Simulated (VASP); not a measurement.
**Zr2CO2: single point with PBE+D3(BJ)**

Zr2CO2, a slab with vacuum:

```xyz
5
Lattice="3.1314 0.0000 0.0000 -1.5657 2.7673 0.0000 0.0000 0.0000 34.0000" Properties=species:S:1:pos:R:3 pbc="T T T"
Zr    0.0000    1.8614   18.4788
Zr    1.5657    0.9059   15.5212
C     0.0000    0.0000   17.0000
O     0.0000    0.0356   19.5674
O     0.0000   -0.0356   14.4326
```

The cell was built by a generator and needn't be a form met in nature.

The cell isn't the ideal one: strain along x -0.020, atoms relaxed.

```json
{"Program": "VASP 6.6.1", "Task": "single point", "Functional": "PBE", "Dispersion": "D3(BJ)", "Potentials or basis": "VASP PAW PBE potentials, release 64 (Zr_sv, C, O)", "Cutoff": "520 eV", "k mesh": "12 × 12 × 1", "Occupations": "gaussian, width 0.02 eV", "Spin": "no spin polarisation"}
```

```
Largest force                          : 0.026 eV/Å
Band gap on the k mesh                 : 0.51 eV, indirect (least direct gap 0.68 eV)
Dispersion energy per atom             : -0.221 eV
Ionisation potential of the upper face : 6.70 eV
```

Forces on the atoms (eV/Å):
```
Zr   0.000 -0.001 -0.009
Zr   0.000  0.001  0.009
C    0.000  0.000  0.000
O    0.000  0.006  0.026
O    0.000 -0.006 -0.026
```

Levels at points of the mesh, in eV from the valence-band top:
```tsv
k point	band 18	band 19	band 20	band 21	band 22	band 23
(0.00, 0.00, 0.00)	-0.62	-0.48	-0.20	2.49	2.70	2.94
(0.50, 0.00, 0.00)	-3.17	-0.55	-0.17	0.72	2.54	4.89
(0.00, 0.50, 0.00)	-3.15	-0.44	-0.21	0.59	2.43	4.88
```

Run time: 8.4 min on 1 thread of AMD EPYC 9R14 (Zen 4), with other jobs on the host, peak memory 0.58 GiB.
